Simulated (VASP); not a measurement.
These are optB88-vdW, VASP's PBE PAW potentials (set 64) (plane waves; VASP) values and carry that method's errors.

A VASP calculation is set up with these files.

**INCAR**
```
! general
SYSTEM   = Cd
PREC     = Accurate
ENCUT    = 520   ! plane-wave cut-off (eV)
LREAL    = .FALSE.
LASPH    = .TRUE.   ! aspherical one-centre terms

! electronic loop
EDIFF    = 1E-6   ! SCF stop (eV)
NELM     = 100   ! most electronic steps
ALGO     = Normal   ! blocked Davidson
LMAXMIX  = 4   ! l cut-off of mixed one-centre charges

! smearing
ISMEAR   = 1   ! Methfessel-Paxton
SIGMA    = 0.1

! functional
GGA      = BO
LUSE_VDW = .TRUE.
AGGAC    = 0.0
PARAM1   = 0.1833333333
PARAM2   = 0.22

! ions
IBRION   = 2
NSW      = 60   ! most ionic steps
ISIF     = 3
EDIFFG   = -0.01   ! ionic stop

! output
LWAVE    = .FALSE.
LCHARG   = .FALSE.
```

POSCAR:
```
Cd
1
    1.5192475745    -2.6314143024     0.0000000000
    1.5192475745     2.6314143024     0.0000000000
    0.0000000000    -0.0000000000     5.6696154147
Cd
2
Direct
  0.3333330000   0.6666670000   0.2500000000
  0.6666670000   0.3333330000   0.7500000000
```

### KPOINTS
```
Automatic
0
Gamma
12 12 6
0 0 0
```

POTCAR, in this order: Cd (PBE.64 set). Program: vasp_std.

Output

OSZICAR:
```
...
DAV:   7     0.503088156381E+01    0.55583E-07   -0.53086E-07  1472   0.732E-03
   3 F= 0.50308816E+01 E0= 0.50310574E+01  d E =-.138119E-01
       N       E                     dE             d eps       ncg     rms          rms(c)
DAV:   1     0.472311211369E+01   -0.30777E+00   -0.13982E+01  2552   0.341E+01    0.269E+00
DAV:   2     0.493736272222E+01    0.21425E+00   -0.15736E-01  2560   0.468E+00    0.153E+00
DAV:   3     0.503975368820E+01    0.10239E+00   -0.18522E-01  2560   0.377E+00    0.459E-01
DAV:   4     0.503887149753E+01   -0.88219E-03   -0.12686E-02  2624   0.141E+00    0.332E-01
DAV:   5     0.503891851469E+01    0.47017E-04   -0.18113E-04  2696   0.183E-01    0.665E-02
DAV:   6     0.503892849008E+01    0.99754E-05   -0.62524E-05  2664   0.988E-02    0.248E-02
DAV:   7     0.503892884307E+01    0.35299E-06   -0.10138E-06  1832   0.967E-03
   4 F= 0.50389288E+01 E0= 0.50388178E+01  d E =-.576464E-02
       N       E                     dE             d eps       ncg     rms          rms(c)
DAV:   1     0.482831631922E+01   -0.21061E+00   -0.90469E+00  2536   0.276E+01    0.215E+00
DAV:   2     0.496713759812E+01    0.13882E+00   -0.83685E-02  2544   0.359E+00    0.124E+00
DAV:   3     0.503082171750E+01    0.63684E-01   -0.12308E-01  2552   0.330E+00    0.353E-01
DAV:   4     0.503010797028E+01   -0.71375E-03   -0.91293E-03  2600   0.130E+00    0.312E-01
DAV:   5     0.503012051696E+01    0.12547E-04   -0.35003E-05  2792   0.901E-02    0.136E-01
DAV:   6     0.503016208955E+01    0.41573E-04   -0.14432E-04  2544   0.103E-01    0.844E-02
DAV:   7     0.503016305796E+01    0.96841E-06   -0.28968E-06  2088   0.181E-02
   5 F= 0.50301631E+01 E0= 0.50304321E+01  d E =-.145304E-01
       N       E                     dE             d eps       ncg     rms          rms(c)
DAV:   1     0.498908809462E+01   -0.41074E-01   -0.82316E-01  2448   0.118E+01    0.152E+00
DAV:   2     0.502670658929E+01    0.37618E-01   -0.10714E-01  2448   0.439E+00    0.449E-01
DAV:   3     0.502918863085E+01    0.24820E-02   -0.49258E-03  2736   0.796E-01    0.376E-01
DAV:   4     0.502982834826E+01    0.63972E-03   -0.53119E-04  2584   0.183E-01    0.333E-02
DAV:   5     0.502983108664E+01    0.27384E-05   -0.19048E-05  2768   0.484E-02    0.214E-02
DAV:   6     0.502982906998E+01   -0.20167E-05   -0.71911E-06  2752   0.302E-02    0.100E-02
DAV:   7     0.502982964778E+01    0.57781E-06   -0.94650E-07  1264   0.119E-02
   6 F= 0.50298296E+01 E0= 0.50301223E+01  d E =-.333410E-03
       N       E                     dE             d eps       ncg     rms          rms(c)
DAV:   1     0.502559672611E+01   -0.42323E-02   -0.83782E-02  2448   0.374E+00    0.468E-01
DAV:   2     0.502949200923E+01    0.38953E-02   -0.11304E-02  2448   0.143E+00    0.136E-01
DAV:   3     0.502972743038E+01    0.23542E-03   -0.50196E-04  2752   0.249E-01    0.112E-01
DAV:   4     0.502977479862E+01    0.47368E-04   -0.57647E-05  2584   0.604E-02    0.950E-03
DAV:   5     0.502977459538E+01   -0.20324E-06   -0.17342E-06  2040   0.157E-02
   7 F= 0.50297746E+01 E0= 0.50300636E+01  d E =-.388463E-03
       N       E                     dE             d eps       ncg     rms          rms(c)
DAV:   1     0.502962568347E+01   -0.14912E-03   -0.30672E-03  2448   0.718E-01    0.898E-02
DAV:   2     0.502977297863E+01    0.14730E-03   -0.41640E-04  2448   0.274E-01    0.274E-02
DAV:   3     0.502978090821E+01    0.79296E-05   -0.18664E-05  2808   0.482E-02    0.226E-02
DAV:   4     0.502978094412E+01    0.35911E-07   -0.23010E-06  1936   0.120E-02
   8 F= 0.50297809E+01 E0= 0.50300688E+01  d E =-.382114E-03
       N       E                     dE             d eps       ncg     rms          rms(c)
DAV:   1     0.502975463432E+01   -0.26274E-04   -0.47379E-04  2448   0.282E-01    0.350E-02
DAV:   2     0.502977460902E+01    0.19975E-04   -0.61218E-05  2456   0.105E-01    0.103E-02
DAV:   3     0.502977641320E+01    0.18042E-05   -0.26797E-06  1704   0.185E-02    0.867E-03
DAV:   4     0.502977758249E+01    0.11693E-05   -0.37903E-07  1280   0.516E-03    0.716E-04
DAV:   5     0.502977757596E+01   -0.65384E-08   -0.26660E-08  1232   0.185E-03
   9 F= 0.50297776E+01 E0= 0.50300658E+01  d E =-.385482E-03
       N       E                     dE             d eps       ncg     rms          rms(c)
DAV:   1     0.502976091132E+01   -0.16671E-04   -0.29387E-04  2448   0.222E-01    0.279E-02
DAV:   2     0.502977353569E+01    0.12624E-04   -0.39170E-05  2448   0.840E-02    0.817E-03
DAV:   3     0.502977474529E+01    0.12096E-05   -0.17023E-06  1256   0.148E-02    0.699E-03
DAV:   4     0.502977562653E+01    0.88124E-06   -0.32047E-07  1304   0.504E-03
  10 F= 0.50297756E+01 E0= 0.50300642E+01  d E =-.387431E-03
       N       E                     dE             d eps       ncg     rms          rms(c)
DAV:   1     0.502864758693E+01   -0.11272E-02   -0.38154E-02  2584   0.191E+00    0.192E-01
DAV:   2     0.502945215816E+01    0.80457E-03   -0.14062E-03  2680   0.502E-01    0.830E-02
DAV:   3     0.502964887596E+01    0.19672E-03   -0.19370E-04  2600   0.134E-01    0.490E-02
DAV:   4     0.502969708602E+01    0.48210E-04   -0.77548E-05  2640   0.832E-02    0.124E-02
DAV:   5     0.502969694931E+01   -0.13671E-06   -0.69276E-06  2672   0.308E-02
  11 F= 0.50296969E+01 E0= 0.50299726E+01  d E =-.786772E-04
       N       E                     dE             d eps       ncg     rms          rms(c)
DAV:   1     0.502966496642E+01   -0.32120E-04   -0.94421E-04  2584   0.302E-01    0.285E-02
DAV:   2     0.502968284858E+01    0.17882E-04   -0.31695E-05  2680   0.755E-02    0.126E-02
DAV:   3     0.502968768698E+01    0.48384E-05   -0.45317E-06  2504   0.204E-02    0.750E-03
DAV:   4     0.502968909607E+01    0.14091E-05   -0.18218E-06  1928   0.130E-02    0.193E-03
DAV:   5     0.502968908731E+01   -0.87553E-08   -0.22136E-07  1264   0.574E-03
  12 F= 0.50296891E+01 E0= 0.50299618E+01  d E =-.865392E-04
       N       E                     dE             d eps       ncg     rms          rms(c)
DAV:   1     0.502957496728E+01   -0.11413E-03   -0.37082E-03  2592   0.596E-01    0.594E-02
DAV:   2     0.502965169944E+01    0.76732E-04   -0.13516E-04  2680   0.155E-01    0.257E-02
DAV:   3     0.502967112739E+01    0.19428E-04   -0.18838E-05  2600   0.416E-02    0.152E-02
DAV:   4     0.502967624631E+01    0.51189E-05   -0.74864E-06  2656   0.259E-02    0.387E-03
DAV:   5     0.502967625309E+01    0.67830E-08   -0.65153E-07  1264   0.959E-03
  13 F= 0.50296763E+01 E0= 0.50299420E+01  d E =-.993734E-04
       N       E                     dE             d eps       ncg     rms          rms(c)
DAV:   1     0.502925883153E+01   -0.41741E-03   -0.14820E-02  2584   0.119E+00    0.119E-01
DAV:   2     0.502956848337E+01    0.30965E-03   -0.54138E-04  2672   0.311E-01    0.515E-02
DAV:   3     0.502964528360E+01    0.76800E-04   -0.75445E-05  2600   0.832E-02    0.303E-02
DAV:   4     0.502966443700E+01    0.19153E-04   -0.30136E-05  2664   0.518E-02    0.775E-03
DAV:   5     0.502966440285E+01   -0.34159E-07   -0.26628E-06  2176   0.191E-02
  14 F= 0.50296644E+01 E0= 0.50299134E+01  d E =-.111224E-03
       N       E                     dE             d eps       ncg     rms          rms(c)
DAV:   1     0.502960756592E+01   -0.56871E-04   -0.20863E-03  2584   0.446E-01    0.457E-02
DAV:   2     0.502965422818E+01    0.46662E-04   -0.79408E-05  2672   0.119E-01    0.197E-02
DAV:   3     0.502966481935E+01    0.10591E-04   -0.11014E-05  2592   0.318E-02    0.115E-02
DAV:   4     0.502966681547E+01    0.19961E-05   -0.42834E-06  2488   0.196E-02    0.290E-03
DAV:   5     0.502966678211E+01   -0.33357E-07   -0.40971E-07  1264   0.762E-03
  15 F= 0.50296668E+01 E0= 0.50299227E+01  d E =-.108844E-03
```

OUTCAR:
```
------------------------ aborting loop because EDIFF is reached ----------------------------------------
  FORCE on cell =-STRESS in cart. coord.  units (eV):
  Direction    XX          YY          ZZ          XY          YZ          ZX
  --------------------------------------------------------------------------------------
  Total       -0.0129604     -0.0129604      0.0071901      0.0000000      0.0000000      0.0000000
  in kB       -0.4523028     -0.4523029      0.2509265      0.0000000      0.0000000      0.0000000
  external PRESSURE =      -0.2178931 kB  Pullay stress =       0.0000000 kB
  volume of cell :       45.91
      direct lattice vectors                 reciprocal lattice vectors
     1.497107076 -2.593065820  0.000000000     0.333977448 -0.192821947 -0.000000000
     1.497107076  2.593065820 -0.000000000     0.333977448  0.192821947 -0.000000000
     0.000000000 -0.000000000  5.912936752    -0.000000000  0.000000000  0.169120700
 POSITION                                       TOTAL-FORCE (eV/Angst)
 -----------------------------------------------------------------------------------
      1.49711      0.86436      1.47823        -0.000000     -0.000000     -0.000000
      1.49711     -0.86436      4.43470         0.000000      0.000000      0.000000
 -----------------------------------------------------------------------------------
    total drift:                               -0.000000      0.000204      0.000001
  FREE ENERGIE OF THE ION-ELECTRON SYSTEM (eV)
  ---------------------------------------------------
  free  energy   TOTEN  =         5.0296667821 eV

  energy  without entropy=        5.0304345053  energy(sigma->0) =        5.02992269

 reached required accuracy - stopping structural energy minimisation
```
(Selected blocks of OUTCAR.)

File CONTCAR:
```
Cd
   1.00000000000000
     1.4971070757733931   -2.5930658199122405    0.0000000000000000
     1.4971070757733931    2.5930658199122405   -0.0000000000000000
     0.0000000000000000   -0.0000000000000000    5.9129367518143203
  Cd
     2
Direct
     0.3333330000000032    0.6666669999999968    0.2500000000000000
     0.6666669999999968    0.3333330000000032    0.7500000000000000
```

The compound is Cd in the hcp structure. This run relaxes it. Symmetry was kept, so distortions that lower it aren't found. The start is the result of an earlier pass.
